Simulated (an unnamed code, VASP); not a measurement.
# Ga2BPN2 in two plane-wave programs

Aim: how closely do two programs agree when they are given the same cell, functional and k mesh? The cell is generated by rule, not measured, and may not be a known phase. The cell is taken from a series of runs on this material, whose earlier steps may have relaxed, scaled, displaced or heated it; both programs get it as it stands.

Method: plane waves, with VASP 6.6.1 beside it; PBEsol, in the unnamed code.

### 1. The starting structure

Symmetry: Imm2, No. 44, orthorhombic system. Conventional cell: a = 3.191 Å, b = 3.191 Å, c = 13.540 Å, α = 90.00°, β = 90.00°, γ = 90.00°. B has 2 P at 1.95 Å and 2 N at 1.95 Å nearest. Nearest to Ga lie 2 P at 1.95 Å and 2 N at 1.95 Å. Ga has 4 N at 1.95 Å nearest. Nearest to N lie 4 Ga at 1.95 Å. Nearest to N lie 2 Ga at 1.95 Å and 2 B at 1.95 Å. Nearest to P lie 2 Ga at 1.95 Å and 2 B at 1.95 Å. Farther neighbours and most contacts between anions are not listed.

### 2. The unnamed code: single point, PBEsol, pair 1

The unnamed code runs on its default PAW (the set named soft_2) files.

With cell and atoms fixed, the geometry can't cause a difference; cores, projectors, grids and the points listed under the comparison can.

input.yaml reads:

```yaml
crystal:
  lattice:
    - [2.25667, 2.25667, 0.0]
    - [-2.25667, 2.25667, 0.0]
    - [2.25667, 0.0, 6.77]
  atoms:
    - { symbol: B, position: [0.0, 0.0, 0.0] }
    - { symbol: Ga, position: [0.333333, 0.666667, 0.333333] }
    - { symbol: Ga, position: [0.666667, 0.333333, 0.666667] }
    - { symbol: "N", position: [0.75, 0.75, 0.5] }
    - { symbol: "N", position: [0.083333, 0.416667, 0.833333] }
    - { symbol: P, position: [0.416667, 0.083333, 0.166667] }
kpoints:
  mp_grid: { grid: [6, 6, 6] }
hamiltonian:
  xc: pbesol
scf:
  occupations: { method: gaussian, width: 0.1 }
output:
  forces: true
  stress: true
  eigenvalues: true
```

Run with:

```bash
$ dft run input.yaml --threads 8 --pin off --max-ram 14336MiB --backend cpu --events-out ev --progress --plain --runs-dir out
```

Numbers of over 12 decimals in the logs are rounded to 6 here.

Output:

```text
Warning: the atoms were moved onto the symmetric positions of the space group found under crystal.symmetry.tolerance 1.0e-5 (fractional; no operation is sought that the atoms, as they stand in a round, miss by more than twice it, and no atom is moved by as much as it), and the run uses the moved positions. Before a round's move an operation carried an atom to 4.51e-6 Å from where it should land, the largest such dist [...]
Engine: dft, aarch64-unknown-linux-gnu
Pseudopotentials: kind: paw
Pseudopotential: B, paw, valence charge 3, recommended cutoff 420 eV (normal), B.paw
Pseudopotential: Ga, paw, valence charge 13, recommended cutoff 420 eV (normal), Ga.paw
Pseudopotential: N, paw, valence charge 5, recommended cutoff 420 eV (normal), N.paw
Pseudopotential: P, paw, valence charge 5, recommended cutoff 420 eV (normal), P.paw
Functional definition: PBEsol
  exchange = pbesol_x
  correlation = pbesol_c
Crystal: 6 atoms, lattice volume = 68.953 Å³
Basis set: ecut = 420 eV, 1347 PW (Γ), exchange–correlation on 48×48×96 points (8 copies of the dense FFT grid, shifted against one another)
Bands: 28, of which v1, the nominal top of the filled ones, is band 22 counted from 1 (21 counted from 0)
Symmetry: 4 space group operations
Space group: Imm2 (ITA 44), of the structure as read, at distance tolerance 4.1e-5 Å
k-points: 46 of 216 (time reversal used)
Non-local potential: B, projectors of the file, l = 0: 2, l = 1: 2, l = 2: 1
Non-local potential: Ga, projectors of the file, l = 0: 2, l = 1: 2, l = 2: 3, l = 3: 1
Non-local potential: N, projectors of the file, l = 0: 2, l = 1: 2, l = 2: 1
Non-local potential: P, projectors of the file, l = 0: 2, l = 1: 2, l = 2: 2
PAW form: soft (Blöchl's): semilocal exchange-correlation on the pseudo side does not see the compensation charge
PAW frozen core: B, regenerated for the run's functional, and the local potential with it (the file was generated under x = pbe(κ = 0.804, μ = 0.219515), c = pbe(β = 0.066725))
PAW frozen core: Ga, regenerated for the run's functional, and the local potential with it (the file was generated under x = pbe(κ = 0.804, μ = 0.219515), c = pbe(β = 0.066725))
PAW frozen core: N, regenerated for the run's functional, and the local potential with it (the file was generated under x = pbe(κ = 0.804, μ = 0.219515), c = pbe(β = 0.066725))
PAW frozen core: P, regenerated for the run's functional, and the local potential with it (the file was generated under x = pbe(κ = 0.804, μ = 0.219515), c = pbe(β = 0.066725))
PAW one-centre angular grid: B, 110 points (default); XC on 64 Gauss nodes
PAW one-centre angular grid: Ga, 590 points (default); XC on 64 Gauss nodes
PAW one-centre angular grid: N, 110 points (default); XC on 64 Gauss nodes
PAW one-centre angular grid: P, 110 points (default); XC on 64 Gauss nodes
Initial density: superposition of atomic densities (neutral atoms: chi_scale 0, normalization atom), corrected by the library's trained network
Initial wavefunctions: pseudopotential atomic-orbital guess
Functional: x = pbesol(κ = 0.804, μ = 0.123457), c = pbesol(β = 0.046)
SCF iter   1: F=—  HF=-9135.270835 eV  |F-HF|=—  |Δ(HF+E_count)|=         —  Δρ=1.12e-2  dr2=9.21e-2  ethr=1.77e-3  ⟨swp⟩=6.5  Hψ=6166  notcnv=0
preconditioner: auto → Resta (q_TF=auto, 2.531 Å⁻¹)  ε∞=4.9  [insulator: Δε(μ)=1.174 eV  Ē_g=14.946 eV  σ=0.100 eV  W_gap=1.00  n_scr=20 (ndim 8)  ℏωp=29.7 eV  f_vac=0.000  D(μ)=0.00/eV (n_scr^D=0)  ε∞_Penn≈4.9]
SCF iter   2: F=—  HF=-9135.250600 eV  |F-HF|=—  |Δ(HF+E_count)|=   2.02e-2  Δρ=4.21e-3  dr2=1.74e-2  ethr=2.09e-4  ⟨swp⟩=2.1  Hψ=1903  notcnv=0  defer=3
SCF iter   3: F=—  HF=-9135.246743 eV  |F-HF|=—  |Δ(HF+E_count)|=   3.86e-3  Δρ=1.12e-3  dr2=7.31e-4  ethr=3.96e-5  ⟨swp⟩=2.0  Hψ=1623  notcnv=0  defer=1
automatic band count: iteration 3 solves 27 bands in place of 28: the levels show a gap, and the empty bands left out lie too high to hold charge; the band table lists the bands solved (type scf.n_extra_bands for more)
SCF iter   4: F=—  HF=-9135.246510 eV  |F-HF|=—  |Δ(HF+E_count)|=   2.33e-4  Δρ=4.59e-4  dr2=1.72e-4  ethr=1.66e-6  ⟨swp⟩=2.0  Hψ=2200  notcnv=0  defer=1
SCF iter   5: F=—  HF=-9135.246470 eV  |F-HF|=—  |Δ(HF+E_count)|=   3.98e-5  Δρ=1.70e-4  dr2=2.75e-5  ethr=3.90e-7  ⟨swp⟩=2.4  Hψ=2278  notcnv=0  defer=1
SCF iter   6: F=—  HF=-9135.246497 eV  |F-HF|=—  |Δ(HF+E_count)|=   2.76e-5  Δρ=6.18e-5  dr2=2.29e-6  ethr=6.26e-8  ⟨swp⟩=2.0  Hψ=2058  notcnv=0  defer=2
SCF iter   7: F=—  HF=-9135.246497 eV  |F-HF|=—  |Δ(HF+E_count)|=   7.56e-7  Δρ=1.87e-5  dr2=1.58e-7  ethr=5.20e-9  ⟨swp⟩=2.0  Hψ=2247  notcnv=0  defer=3
SCF iter   8: F=-9135.246497 eV  HF=-9135.246497 eV  |F-HF|=6.68e-9  |Δ(HF+E_count)|=   8.02e-8  Δρ=3.99e-6  dr2=8.78e-9  ethr=2.27e-10  ⟨swp⟩=8.5  Hψ=5572  notcnv=0
SCF 1 converged in 8 iterations: F = -9135.246497 eV  dr2 = 8.78e-9
  greatest PAW one-centre occupation: 0.995 electrons in one spin orbital (limit 2), on the Ga atom at site 2 (counted from 0), in its partial waves of l = 2
SCF converged after 8 iterations
Free energy (F): -9135.246497 eV
Harris-Foulkes:  -9135.246497 eV  (|F-HF|=6.68e-9)
Internal energy: -9135.246497 eV  (E = F + TS)
E sigma→0 (E₀):  -9135.246497 eV
Fermi energy:    10.505419 eV
--- Per-component energies (eV) ---
  E_band       = -9.698966
  E_kinetic    = 614.208109
  E_local      = -4653.010998  (includes V_loc(G=0)·N_el)
  E_nonlocal   = 993.696153
  E_hartree    = 2138.628293
  E_xc         = -351.982601
  E_vxc        = -370.816905  (∫ρ·V_xc dr)
  E_paw        = -4773.810195  (= ΣΔE_a)
  E_vpaw       = -871.032843  (= ΣTr[D̂ρ^β])
  E_aug_tail   = 0.000137  (compensation charges beyond the density's cutoff)
  E_ewald      = -3104.818355
  E_core_change = 1.842960  (= ΣΔE_core)
  E_smearing   = -0.000000  (= −TS)
  E_closure    = -0.000000  (closes the sum)
  Σ components = -9135.246497   (vs F -9135.246497, Δ=0.00e0)
--- Forces (eV/Å), atoms counted from 1 ---
  atom   1  B      0.00000000     0.00000000    -2.77751070
  atom   2  Ga     0.00000000     0.00000000     7.71887280
  atom   3  Ga     0.00000000    -0.00000000     0.70152306
  atom   4  N     -0.00000000     0.00000000     0.52974628
  atom   5  N     -0.00000000    -0.00000000     2.51679902
  atom   6  P     -0.00000000     0.00000000    -8.68944718
  max |Σ_I F_I| component: 1.67e-5 eV/Å
--- Stress (GPa, compression-positive) ---
       15.976127     -14.918202       0.000000
      -14.918202      15.976127       0.000000
        0.000000       0.000000      11.569363
  P = ⅓ Tr σ = 14.5072 GPa (145.072 kbar)
--- Band table (eV; the first three rows and the last of 46) ---
  k-point 0: bands = [... 18 lower, 6.9854, 9.3966, 9.5092, 9.9118, 11.0991, 11.7019, 14.1693, 14.4760, ... 1 higher]
  k-point 1: bands = [... 18 lower, 7.3337, 9.0326, 9.3686, 9.7717, 11.2897, 11.7025, 14.0255, 14.7850, ... 1 higher]
  k-point 2: bands = [... 18 lower, 7.7658, 8.3073, 9.0159, 9.4467, 11.4676, 11.7543, 14.0164, 15.0294, ... 1 higher]
  k-point 45: bands = [... 18 lower, 5.6480, 5.7509, 6.1742, 6.2565, 11.4793, 13.3283, 13.4675, 14.7323, ... 1 higher]
```

Elapsed: 1.7 s, on 8 threads of Arm Neoverse V2, shared host; peak memory 0.41 GiB.

The run ends at a pressure of 14.51 GPa, with forces up to 8.7 eV/Å.

### 3. VASP: single point, PBEsol, pair 1

The same cell, functional, mesh and smearing now go to VASP, with its own data sets.

Lines of VASP's logs that name or quote its potential files are left out.

INCAR reads:

```
SYSTEM = Ga2BPN2
PREC = Accurate
ENCUT = 600
EDIFF = 1E-06
NELM = 120
ISMEAR = 0
SIGMA = 0.1
LREAL = .FALSE.
ALGO = Normal
GGA = PS
NBANDS = 28
LORBIT = 11
LWAVE = .FALSE.
LCHARG = .FALSE.
ISIF = 2
LASPH = .TRUE.
GGA_COMPAT = .FALSE.
EFERMI = MIDGAP
KPAR = 2
```

POSCAR reads:

```
Ga2BPN2
1.0
    2.2566700000      2.2566700000      0.0000000000
   -2.2566700000      2.2566700000      0.0000000000
    2.2566700000      0.0000000000      6.7700000000
B Ga N P
1 2 2 1
Direct
    0.0000000000      0.0000000000      0.0000000000
    0.3333335000      0.6666665000      0.3333330000
    0.6666665000      0.3333335000      0.6666670000
    0.7500000000      0.7500000000      0.5000000000
    0.0833335000      0.4166665000      0.8333330000
    0.4166665000      0.0833335000      0.1666670000
```

KPOINTS reads:

```
Automatic mesh
0
Gamma
6 6 6
0 0 0
```

The projector-augmented-wave data sets are B, Ga_d, N and P (PBE family, release 64).

Run with:

```bash
$ mpirun -np 2 vasp_std
```

Output:

```text
[banner, memory and clock lines left out]
running    2 mpi-ranks, on    1 nodes
 distrk:  each k-point on    1 cores,    2 groups
 distr:  one band on    1 cores,    1 groups

 POSCAR found type information on POSCAR B GaN P
 POSCAR found :  4 types and       6 ions
|                                                                             |
|               ----> ADVICE to this user running VASP <----                  |
|                                                                             |
|     You enforced a specific xc type in the INCAR file but a different       |
|     [... a line on the potential file left out ...]
|     I HOPE YOU KNOW WHAT YOU ARE DOING!                                     |
|                                                                             |

 LDA part: xc-table for (Slater+PW92), standard interpolation
 POSCAR, INCAR and KPOINTS ok, starting setup
 FFT: planning ... GRIDC
 FFT: planning ... GRID_SOFT
 FFT: planning ... GRID
 WAVECAR not read
 entering main loop
       N       E                     dE             d eps       ncg     rms          rms(c)
DAV:   1     0.411563849134E+03    0.41156E+03   -0.23514E+04  2692   0.280E+03
DAV:   2     0.242847553498E+02   -0.38728E+03   -0.37225E+03  2780   0.607E+02
DAV:   3    -0.356314320341E+02   -0.59916E+02   -0.57604E+02  3012   0.176E+02
DAV:   4    -0.391409813591E+02   -0.35095E+01   -0.34868E+01  3516   0.429E+01
DAV:   5    -0.392215878382E+02   -0.80606E-01   -0.80421E-01  3408   0.600E+00    0.119E+01
DAV:   6    -0.360818540504E+02    0.31397E+01   -0.13457E+01  4384   0.457E+01    0.613E+00
DAV:   7    -0.360037894219E+02    0.78065E-01   -0.19285E+00  2892   0.101E+01    0.353E+00
DAV:   8    -0.359503930254E+02    0.53396E-01   -0.48380E-01  4016   0.586E+00    0.159E+00
DAV:   9    -0.359381132524E+02    0.12280E-01   -0.77192E-02  3776   0.310E+00    0.840E-01
DAV:  10    -0.359376568989E+02    0.45635E-03   -0.12862E-02  3232   0.785E-01    0.442E-01
DAV:  11    -0.359377264356E+02   -0.69537E-04   -0.30624E-03  3348   0.379E-01    0.109E-01
DAV:  12    -0.359376730615E+02    0.53374E-04   -0.65169E-04  3436   0.293E-01    0.351E-02
DAV:  13    -0.359376777761E+02   -0.47146E-05   -0.77146E-05  2948   0.662E-02    0.186E-02
DAV:  14    -0.359376779912E+02   -0.21515E-06   -0.31313E-05  3920   0.513E-02    0.439E-03
DAV:  15    -0.359376781561E+02   -0.16486E-06   -0.31662E-06  2588   0.157E-02
   1 F= -.35937678E+02 E0= -.35937678E+02  d E =-.924253E-19
```

Parts of OUTCAR (step 3):

```text
ion  position               nearest neighbor table
   1  0.000  0.000  0.000-   5 1.95   6 1.95   5 1.95   6 1.95
   2  0.333  0.667  0.333-   6 1.95   6 1.95   4 1.95   4 1.95
   3  0.667  0.333  0.667-   5 1.95   5 1.95   4 1.95   4 1.95
   4  0.750  0.750  0.500-   2 1.95   3 1.95   2 1.95   3 1.95
   5  0.083  0.417  0.833-   3 1.95   3 1.95   1 1.95   1 1.95
   6  0.417  0.083  0.167-   2 1.95   2 1.95   1 1.95   1 1.95

  LATTYP: Found a body centered tetragonal cell.
 ALAT       =     3.1914133198
 C/A-ratio  =     4.2426344203

 Subroutine GETGRP returns: Found  4 space group operations
 (whereof  4 operations were pure point group operations)

The static configuration has the point symmetry C_2v.

 Found     46 irreducible k-points:

   k-points           NKPTS =     46   k-points in BZ     NKDIM =     46   number of bands    NBANDS=     28

   dimension x,y,z NGX =    28 NGY =   28 NGZ =   60
   dimension x,y,z NGXF=    56 NGYF=   56 NGZF=  120

   ENCUT  =  600.0 eV  44.10 Ry    6.64 a.u.   6.37  6.37 14.25*2*pi/ulx,y,z

   NELECT =      44.0000    total number of electrons

 k-points in reciprocal lattice and weights: Automatic mesh
   0.00000000  0.00000000  0.00000000       0.005
   0.16666667  0.00000000  0.00000000       0.019
   0.00000000 -0.16666667  0.00000000       0.019
   0.33333333  0.00000000  0.00000000       0.019
   0.00000000 -0.33333333  0.00000000       0.019
   0.50000000  0.00000000  0.00000000       0.009
   0.00000000  0.50000000  0.00000000       0.009
   0.16666667  0.16666667  0.00000000       0.019
   0.33333333  0.16666667 -0.00000000       0.037
[...]
-0.16666667  0.16666667  0.33333333       0.019
   0.00000000  0.00000000  0.50000000       0.005

 average (electrostatic) potential at core
       1 -27.0425       2 -63.6586       3 -62.7546       4 -61.7759       5 -61.9926
       6 -81.7127

 E-fermi :   6.9948

 k-point     1 :       0.0000    0.0000    0.0000
  band No.  band energies     occupation
    ...
     18       3.4382      2.00000
     19       3.4694      2.00000
     20       5.8830      2.00000
     21       5.9969      2.00000
     22       6.3926      2.00000
     23       7.5971      0.00000
     24       8.1862      0.00000
     25      10.6659      0.00000
     26      10.9716      0.00000
     27      11.3308      0.00000
    ...

 k-point     2 :       0.1667    0.0000    0.0000
  band No.  band energies     occupation
    ...
     18       3.4178      2.00000
     19       3.8116      2.00000
     20       4.4022      2.00000
     21       5.3736      2.00000
     22       6.3011      2.00000
     23       8.4554      0.00000
     24       9.3887      0.00000
     25      10.6042      0.00000
     26      11.4020      0.00000
     27      11.7340      0.00000
    ...

 k-point     3 :       0.0000   -0.1667    0.0000
  band No.  band energies     occupation
    ...
     18       3.3018      2.00000
     19       3.7388      2.00000
     20       4.3756      2.00000
     21       5.3863      2.00000
     22       5.8490      2.00000
     23       8.6836      0.00000
     24       9.2193      0.00000
     25      11.0759      0.00000
     26      11.5128      0.00000
     27      11.7626      0.00000
    ...

  Total        6.7416509      6.7416509      4.8382814     -6.3464749      0.0000000      0.0000000
  in kB      156.6469941    156.6469941    112.4208678   -147.4648019      0.0000000      0.0000000
  external PRESSURE =     141.9049520 kB  Pullay stress =       0.0000000 kB

  energy-cutoff  :      600.00
  volume of cell :       68.95
      direct lattice vectors                 reciprocal lattice vectors
     2.256670000  2.256670000  0.000000000     0.221565404  0.221565404 -0.073855244
    -2.256670000  2.256670000  0.000000000    -0.221565404  0.221565404  0.073855244
     2.256670000  0.000000000  6.770000000     0.000000000  0.000000000  0.147710487

 POSITION                                       TOTAL-FORCE (eV/Angst)
 -----------------------------------------------------------------------------------
      0.00000      0.00000      0.00000        -0.000000      0.000000     -2.793492
      0.00000      2.25667      2.25666         0.000000     -0.000000      7.678263
      2.25667      2.25667      4.51334        -0.000000      0.000000      0.701118
      1.12834      3.38501      3.38500        -0.000000      0.000000      0.533098
      1.12834      1.12834      5.64166        -0.000000      0.000000      2.506047
      1.12833      1.12834      1.12834        -0.000000      0.000000     -8.625035
 -----------------------------------------------------------------------------------
    total drift:                               -0.000001      0.000003     -0.000095

  FREE ENERGIE OF THE ION-ELECTRON SYSTEM (eV)
  ---------------------------------------------------
  free  energy   TOTEN  =       -35.9376781561 eV

  energy  without entropy=      -35.9376781561  energy(sigma->0) =      -35.93767816

 total charge
# of ion       s       p       d       tot
------------------------------------------
    1        0.629   0.999   0.000   1.628
    2        0.937   1.314  10.197  12.447
    3        0.796   0.891  10.172  11.859
    4        1.217   2.489   0.000   3.706
    5        1.219   2.363   0.000   3.582
    6        1.018   1.805   0.000   2.823
--------------------------------------------------
tot          5.814   9.861  20.369  36.044

[... 3 further parts left out ...]
```

The run ends at a pressure of 14.19 GPa, with forces up to 8.6 eV/Å.

### 4. Differences

Known differences besides the potentials themselves: the cutoff is 420 eV in the unnamed code and 600 eV in VASP; the unnamed code makes its cores anew for this functional, VASP keeps those of its PBE data sets. Total energies have different zeros and are not compared.

Compared:

| quantity | unnamed code | VASP | difference |
| --- | --- | --- | --- |
| pressure (GPa) | 14.51 | 14.19 | +0.32 |
| gap on the k mesh (eV) | 1.187 | 1.204 | -0.017 |

Forces (eV/Å; atoms numbered as in POSCAR):

| atom | unnamed code x, y, z | VASP x, y, z |
| --- | --- | --- |
| B1 | 0.000, 0.000, -2.778 | 0.000, 0.000, -2.793 |
| Ga2 | 0.000, 0.000, 7.719 | 0.000, 0.000, 7.678 |
| Ga3 | 0.000, 0.000, 0.702 | 0.000, 0.000, 0.701 |
| N4 | 0.000, 0.000, 0.530 | 0.000, 0.000, 0.533 |
| N5 | 0.000, 0.000, 2.517 | 0.000, 0.000, 2.506 |
| P6 | 0.000, 0.000, -8.689 | 0.000, 0.000, -8.625 |

The forces differ by 19 meV/Å r.m.s., which is 0.6 % of the r.m.s. force of 2.869 eV/Å (both taken over all components). A gap on the mesh is an upper bound, since the band edges may lie between its points.

(Continued in part 2 of 2.)

[Lines on the potential files, build, host, timing and source positions are cut from VASP's logs without a mark.]

[Logs are printed without paths, hosts, clocks, repeated set-up lines and the standing remarks that a program may print on its own settings, such as how far it seeks lower states.]

[Hosts, paths, dates, database ids (printed as entryN), source tags and the programs' standing remarks are cut or masked in the printed files.]

[VASP runs that did not converge can be left out without a line of their own.]
